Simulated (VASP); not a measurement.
Consider the following.

```yaml
crystal:
  lattice:
    - [-2.96312, 2.96312, 1.61388]
    - [2.96312, -2.96312, 1.61388]
    - [2.96312, 2.96312, -1.61388]
  atoms:
    - { symbol: Sn, position: [0.25000, 0.73313, 0.48313] }
    - { symbol: Sn, position: [0.00000, 0.00000, 0.00000] }
```

These are PBE GGA, VASP's PBE PAW potentials (set 64) (plane waves; VASP) values and carry that method's errors. Settings: 480 eV cut-off, 12×12×12 Γ-centred mesh, first-order Methfessel-Paxton smearing of 0.10 eV, potentials Sn_d.

### Question
Which forces act on the atoms, in eV/Å?

### Answer

```csv
atom,Fx,Fy,Fz
Sn1,0.336,0.000,0.030
Sn2,-0.336,0.000,-0.030
```

### Question
Give the stress tensor in GPa (positive for a compressed cell).

### Answer

```
 0.61   0.00   0.54
 0.00  -0.05   0.00
 0.54   0.00   0.09
```
The pressure is its mean diagonal, 0.22 GPa.

The compound is Sn in the beta structure. This cell was strained or had an atom moved on purpose.
